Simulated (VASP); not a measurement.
# CoSi with PBE + D3(BJ) + U: from relaxation to properties, part 9 of 12

What structure does CoSi take at this level, and what are its properties? The start is a computed cell from the Materials Project.

VASP 6.6.1; PBE with D3(BJ), DFT+U (Co d 3 eV), spin-polarised from a ferromagnetic start; plane waves and PAW (Co, Si).

Still holding for the runs below: A U on the itinerant d states of such a compound is hard to justify; it moves the bands at the Fermi level.

So far. Step 6 (Density of states (PBE + D3(BJ) + U)): The finer mesh and the other smearing move the Fermi level by -0.04 eV from the 6×6×6 run, a small shift, which tests the Fermi level alone. Of the states within 0.3 eV of the Fermi level, the largest shares in the PAW spheres are Co d 83 %. The rest lies in smaller channels or between the spheres. Step 7 (Vibrations at Γ (PBE + D3(BJ) + U)): The three acoustic modes lie within 0.1 cm⁻¹ of zero, and all others are real.

## 9. Volume scan with PBE + D3(BJ) + U

An equation of state needs energies on both sides of the minimum, all on one mesh and cutoff.

Input file INCAR:

```
SYSTEM = CoSi
PREC = Accurate
ENCUT = 400
EDIFF = 1E-06
NELM = 100
ISMEAR = 0
SIGMA = 0.05
LREAL = .FALSE.
ALGO = Normal
GGA = PE
IVDW = 12
NBANDS = 43
ISPIN = 2
MAGMOM = 2 2 2 2 0 0 0 0
LDAU = .TRUE.
LDAUTYPE = 2
LDAUL = 2 -1
LDAUU = 3 0
LDAUJ = 0 0
LDAUPRINT = 1
LASPH = .TRUE.
LMAXMIX = 4
LORBIT = 11
LWAVE = .FALSE.
LCHARG = .FALSE.
KPAR = 4
ISIF = 2
```

Input file POSCAR:

```
CoSi
1.0
    4.2468816036      0.0000000000      0.0000000000
    0.0000000000      4.2468816036      0.0000000000
    0.0000000000      0.0000000000      4.2468816036
Co Si
4 4
Direct
    0.8542424464      0.6457575536      0.3542424464
    0.6457575536      0.3542424464      0.8542424464
    0.3542424464      0.8542424464      0.6457575536
    0.1457575536      0.1457575536      0.1457575536
    0.1565623114      0.3434376886      0.6565623114
    0.3434376886      0.6565623114      0.1565623114
    0.6565623114      0.1565623114      0.3434376886
    0.8434376886      0.8434376886      0.8434376886
```

Input file KPOINTS:

```
Automatic mesh
0
Gamma
6 6 6
0 0 0
```

Potentials, in the order of the species: Co and Si (PBE family, release 64).

Started as:

```bash
> mpirun -np 4 vasp_std
```

The log of the run:

```text
[... set-up lines as in an earlier step ...]
 entering main loop
       N       E                     dE             d eps       ncg     rms          rms(c)
DAV:   1     0.341933664535E+03    0.34193E+03   -0.17842E+04  4128   0.118E+03
DAV:   2    -0.162580806383E+02   -0.35819E+03   -0.33184E+03  4140   0.293E+02
DAV:   3    -0.450377914246E+02   -0.28780E+02   -0.27141E+02  4685   0.989E+01
DAV:   4    -0.458424349433E+02   -0.80464E+00   -0.80010E+00  4841   0.163E+01
DAV:   5    -0.458672320921E+02   -0.24797E-01   -0.24787E-01  5200   0.257E+00    0.343E+01
DAV:   6    -0.494393392483E+02   -0.35721E+01   -0.40686E+01  4934   0.974E+01    0.210E+01
DAV:   7    -0.433488516405E+02    0.60905E+01   -0.22947E+01  4776   0.747E+01    0.980E+00
DAV:   8    -0.434455961074E+02   -0.96744E-01   -0.15691E+00  6069   0.933E+00    0.383E+00
DAV:   9    -0.434365151745E+02    0.90809E-02   -0.19825E-01  5332   0.421E+00    0.125E+00
DAV:  10    -0.434387073712E+02   -0.21922E-02   -0.22441E-02  5134   0.125E+00    0.562E-01
DAV:  11    -0.434395025603E+02   -0.79519E-03   -0.35705E-03  5319   0.562E-01    0.193E-01
DAV:  12    -0.434397564906E+02   -0.25393E-03   -0.81533E-04  4793   0.244E-01    0.979E-02
DAV:  13    -0.434397654804E+02   -0.89897E-05   -0.50851E-05  5313   0.504E-02    0.461E-02
DAV:  14    -0.434397582479E+02    0.72325E-05   -0.89884E-06  4703   0.219E-02    0.141E-02
DAV:  15    -0.434397559577E+02    0.22902E-05   -0.26211E-06  3061   0.169E-02    0.449E-03
DAV:  16    -0.434397561173E+02   -0.15955E-06   -0.91157E-07  2340   0.904E-03
   1 F= -.47927297E+02 E0= -.47926638E+02  d E =-.131725E-02  mag=    -0.0001
```

The job ended after 61 s (4 MPI ranks of AMD EPYC 7R43, shared host; peak memory 0.78 GiB; 3.8 min of CPU time).

Parts of OUTCAR (step 9):

```text
   ENCUT  =  400.0 eV  29.40 Ry    5.42 a.u.   6.93  6.93  6.93*2*pi/ulx,y,z

   NELECT =      52.0000    total number of electrons

atom =   1  type =  1  l = 2

 onsite density matrix

spin component  1

  0.7748  0.0153 -0.0103 -0.0153  0.0041
  0.0153  0.7748  0.0016 -0.0153 -0.0110
 -0.0103  0.0016  0.8084 -0.0087  0.0000
 -0.0153 -0.0153 -0.0087  0.7748 -0.0069
  0.0041 -0.0110  0.0000 -0.0069  0.8084

spin component  2

  0.7748  0.0153 -0.0103 -0.0153  0.0041
  0.0153  0.7748  0.0016 -0.0153 -0.0109
 -0.0103  0.0016  0.8084 -0.0087  0.0000
 -0.0153 -0.0153 -0.0087  0.7748 -0.0069
  0.0041 -0.0109  0.0000 -0.0069  0.8084

 occupancies and eigenvectors

  o =  0.7560  v =  0.6303  0.0980  0.2414  0.7283  0.0672  0.0000  0.0000  0.0000  0.0000  0.0000      0.0000  0.0000  0.0000  0.0000  0.0000  0.0000  0.0000  0.0000  0.0000  0.0000
  o =  0.7560  v = -0.4770  0.7844 -0.0672  0.3073  0.2414  0.0000  0.0000  0.0000  0.0000  0.0000      0.0000  0.0000  0.0000  0.0000  0.0000  0.0000  0.0000  0.0000  0.0000  0.0000
  o =  0.7560  v =  0.0000  0.0000  0.0000  0.0000  0.0000  0.6030  0.1412  0.2371  0.7442  0.0804      0.0000  0.0000  0.0000  0.0000  0.0000  0.0000  0.0000  0.0000  0.0000  0.0000
  o =  0.7560  v =  0.0000  0.0000  0.0000  0.0000  0.0000 -0.5112  0.7778 -0.0804  0.2666  0.2371      0.0000  0.0000  0.0000  0.0000  0.0000  0.0000  0.0000  0.0000  0.0000  0.0000
  o =  0.8053  v =  0.0000  0.0000  0.0000  0.0000  0.0000  0.5774  0.5774 -0.0000 -0.5774 -0.0000      0.0000  0.0000  0.0000  0.0000  0.0000  0.0000  0.0000  0.0000  0.0000  0.0000
  o =  0.8053  v = -0.5774 -0.5774  0.0000  0.5774 -0.0000  0.0000  0.0000  0.0000  0.0000  0.0000      0.0000  0.0000  0.0000  0.0000  0.0000  0.0000  0.0000  0.0000  0.0000  0.0000
  o =  0.8119  v =  0.0000  0.0000  0.0000  0.0000  0.0000  0.0000 -0.1771  0.3557 -0.1771  0.9004      0.0000  0.0000  0.0000  0.0000  0.0000  0.0000  0.0000  0.0000  0.0000  0.0000
  o =  0.8119  v =  0.0000  0.0000  0.0000  0.0000  0.0000 -0.2045  0.1022  0.9004 -0.1022 -0.3557      0.0000  0.0000  0.0000  0.0000  0.0000  0.0000  0.0000  0.0000  0.0000  0.0000
  o =  0.8119  v = -0.0335  0.1915 -0.2038  0.1580 -0.9464  0.0000  0.0000  0.0000  0.0000  0.0000      0.0000  0.0000  0.0000  0.0000  0.0000  0.0000  0.0000  0.0000  0.0000  0.0000
  o =  0.8119  v =  0.2018 -0.0719 -0.9464  0.1299  0.2038  0.0000  0.0000  0.0000  0.0000  0.0000      0.0000  0.0000  0.0000  0.0000  0.0000  0.0000  0.0000  0.0000  0.0000  0.0000

atom =   2  type =  1  l = 2

 onsite density matrix

spin component  1

  0.7748 -0.0153 -0.0103  0.0153  0.0041
 -0.0153  0.7748 -0.0016 -0.0153  0.0110
 -0.0103 -0.0016  0.8084  0.0087  0.0000
  0.0153 -0.0153  0.0087  0.7748  0.0069
  0.0041  0.0110  0.0000  0.0069  0.8084

spin component  2

  0.7748 -0.0153 -0.0103  0.0153  0.0041
 -0.0153  0.7748 -0.0016 -0.0153  0.0109
 -0.0103 -0.0016  0.8084  0.0087  0.0000
  0.0153 -0.0153  0.0087  0.7748  0.0069
  0.0041  0.0109  0.0000  0.0069  0.8084

 occupancies and eigenvectors

  o =  0.7560  v = -0.1982 -0.7618  0.0307 -0.5636  0.2486  0.0000  0.0000  0.0000  0.0000  0.0000      0.0000  0.0000  0.0000  0.0000  0.0000  0.0000  0.0000  0.0000  0.0000  0.0000
  o =  0.7560  v =  0.7652  0.2110  0.2486 -0.5542 -0.0307  0.0000  0.0000  0.0000  0.0000  0.0000      0.0000  0.0000  0.0000  0.0000  0.0000  0.0000  0.0000  0.0000  0.0000  0.0000
  o =  0.7560  v =  0.0000  0.0000  0.0000  0.0000  0.0000  0.0530 -0.6565  0.1074 -0.7095  0.2262      0.0000  0.0000  0.0000  0.0000  0.0000  0.0000  0.0000  0.0000  0.0000  0.0000
  o =  0.7560  v =  0.0000  0.0000  0.0000  0.0000  0.0000  0.7887  0.4402  0.2262 -0.3485 -0.1074      0.0000  0.0000  0.0000  0.0000  0.0000  0.0000  0.0000  0.0000  0.0000  0.0000
  o =  0.8053  v =  0.0000  0.0000  0.0000  0.0000  0.0000 -0.5774  0.5774 -0.0000 -0.5774  0.0000      0.0000  0.0000  0.0000  0.0000  0.0000  0.0000  0.0000  0.0000  0.0000  0.0000
[...]
o =  0.7560  v =  0.2864  0.4948 -0.1703 -0.7812 -0.1838  0.0000  0.0000  0.0000  0.0000  0.0000      0.0000  0.0000  0.0000  0.0000  0.0000  0.0000  0.0000  0.0000  0.0000  0.0000
  o =  0.7560  v =  0.7367 -0.6164 -0.1838 -0.1203  0.1703  0.0000  0.0000  0.0000  0.0000  0.0000      0.0000  0.0000  0.0000  0.0000  0.0000  0.0000  0.0000  0.0000  0.0000  0.0000
  o =  0.7560  v =  0.0000  0.0000  0.0000  0.0000  0.0000  0.4422  0.3463 -0.2066 -0.7885 -0.1416      0.0000  0.0000  0.0000  0.0000  0.0000  0.0000  0.0000  0.0000  0.0000  0.0000
  o =  0.7560  v =  0.0000  0.0000  0.0000  0.0000  0.0000  0.6552 -0.7106 -0.1416  0.0553  0.2066      0.0000  0.0000  0.0000  0.0000  0.0000  0.0000  0.0000  0.0000  0.0000  0.0000
  o =  0.8053  v =  0.0000  0.0000  0.0000  0.0000  0.0000  0.5774  0.5774 -0.0000  0.5774 -0.0000      0.0000  0.0000  0.0000  0.0000  0.0000  0.0000  0.0000  0.0000  0.0000  0.0000
  o =  0.8053  v =  0.5774  0.5774  0.0000  0.5774 -0.0000  0.0000  0.0000  0.0000  0.0000  0.0000      0.0000  0.0000  0.0000  0.0000  0.0000  0.0000  0.0000  0.0000  0.0000  0.0000
  o =  0.8119  v =  0.0000  0.0000  0.0000  0.0000  0.0000 -0.2045  0.1022 -0.9004  0.1022  0.3557      0.0000  0.0000  0.0000  0.0000  0.0000  0.0000  0.0000  0.0000  0.0000  0.0000
  o =  0.8119  v =  0.0000  0.0000  0.0000  0.0000  0.0000  0.0000  0.1771  0.3557 -0.1771  0.9004      0.0000  0.0000  0.0000  0.0000  0.0000  0.0000  0.0000  0.0000  0.0000  0.0000
  o =  0.8119  v =  0.0000  0.1772  0.3559 -0.1772  0.9003  0.0000  0.0000  0.0000  0.0000  0.0000      0.0000  0.0000  0.0000  0.0000  0.0000  0.0000  0.0000  0.0000  0.0000  0.0000
  o =  0.8119  v = -0.2046  0.1023 -0.9003  0.1023  0.3559  0.0000  0.0000  0.0000  0.0000  0.0000      0.0000  0.0000  0.0000  0.0000  0.0000  0.0000  0.0000  0.0000  0.0000  0.0000

 E-fermi :  13.8698

 spin component 1
 k-point     1 :       0.0000    0.0000    0.0000
  band No.  band energies     occupation
    ...
     23      12.7617      1.00000
     24      12.7617      1.00000
     25      13.8285      0.87861
     26      13.8285      0.87861
     27      13.8285      0.87861
     28      16.9987      0.00000
     29      16.9987      0.00000
     30      16.9987      0.00000
     31      17.3176      0.00000
     32      17.3176      0.00000
    ...

 k-point     2 :       0.1667    0.0000    0.0000
  band No.  band energies     occupation
    ...
     22      12.7043      1.00000
     23      12.7851      1.00000
     24      12.9623      1.00000
     25      13.5518      1.00000
     26      13.7397      0.99988
     27      14.3941      0.00000
     28      16.2744      0.00000
     29      16.3285      0.00000
     30      16.6219      0.00000
     31      16.8726      0.00000
    ...

 Edisp (eV)   -4.48754

  Total       8.63112     8.63112     8.63112     0.00000    -0.00000     0.00000
  in kB     180.53745   180.53745   180.53745     0.00000    -0.00000     0.00000
  external pressure =      180.54 kB  Pullay stress =        0.00 kB

 POSITION                                       TOTAL-FORCE (eV/Angst)
 -----------------------------------------------------------------------------------
      3.62787      2.74246      1.50443        -0.087322      0.087322     -0.087322
      2.74246      1.50443      3.62787         0.087322     -0.087322     -0.087322
      1.50443      3.62787      2.74246        -0.087322     -0.087322      0.087322
      0.61902      0.61902      0.61902         0.087322      0.087322      0.087322
      0.66490      1.45854      2.78834        -0.047158      0.047158     -0.047158
      1.45854      2.78834      0.66490         0.047158     -0.047158     -0.047158
      2.78834      0.66490      1.45854        -0.047158     -0.047158      0.047158
      3.58198      3.58198      3.58198         0.047158      0.047158      0.047158
 -----------------------------------------------------------------------------------
    total drift:                                0.000000      0.000000     -0.000000

  FREE ENERGIE OF THE ION-ELECTRON SYSTEM (eV)
  ---------------------------------------------------
  free  energy   TOTEN  =       -47.9272968261 eV

  energy  without entropy=      -47.9259795764  energy(sigma->0) =      -47.92663820

 magnetization (x)
# of ion       s       p       d       tot
------------------------------------------
    1        0.000   0.000  -0.000  -0.000
    2        0.000   0.000  -0.000  -0.000
    3        0.000   0.000  -0.000  -0.000
    4        0.000   0.000  -0.000  -0.000
    5        0.000   0.000   0.000   0.000
    6        0.000   0.000   0.000   0.000
    7        0.000   0.000   0.000   0.000
    8        0.000   0.000   0.000   0.000
--------------------------------------------------
tot          0.000   0.000  -0.000  -0.000

[... 5 parts as in an earlier step ...]

[... 16 further parts left out ...]
```

The scan keeps the cell's shape and the fractional positions fixed.

This step gave:

- bands: 43
- irreducible k-points: 24
- free energy (TOTEN): -47.93 eV
- energy at zero smearing: -47.93 eV
- Fermi energy: 13.87 eV
- pressure: 18.05 GPa

Force by atom:

```
atom  x (eV/Å)  y (eV/Å)  z (eV/Å)   size
 Co1    -0.087     0.087    -0.087  0.151
 Co2     0.087    -0.087    -0.087  0.151
 Co3    -0.087    -0.087     0.087  0.151
 Co4     0.087     0.087     0.087  0.151
 Si5    -0.047     0.047    -0.047  0.082
 Si6     0.047    -0.047    -0.047  0.082
 Si7    -0.047    -0.047     0.047  0.082
 Si8     0.047     0.047     0.047  0.082
```

The pressure here is 18.05 GPa.

(Part 9 of 12 ends here.)

[Lines on the potential files, build, host, timing and source positions are cut from VASP's logs without a mark.]

[Logs are printed without paths, hosts, clocks, repeated set-up lines and the standing remarks that a program may print on its own settings, such as how far it seeks lower states.]

[Hosts, paths, dates, database ids (printed as entryN), source tags and the programs' standing remarks are cut or masked in the printed files.]

[A measured line is paired with the nearest computed mode of its activity, which favours agreement.]

[In band tables of VASP the shares of atoms and orbitals are scaled to a sum of 1 inside the atoms' spheres.]
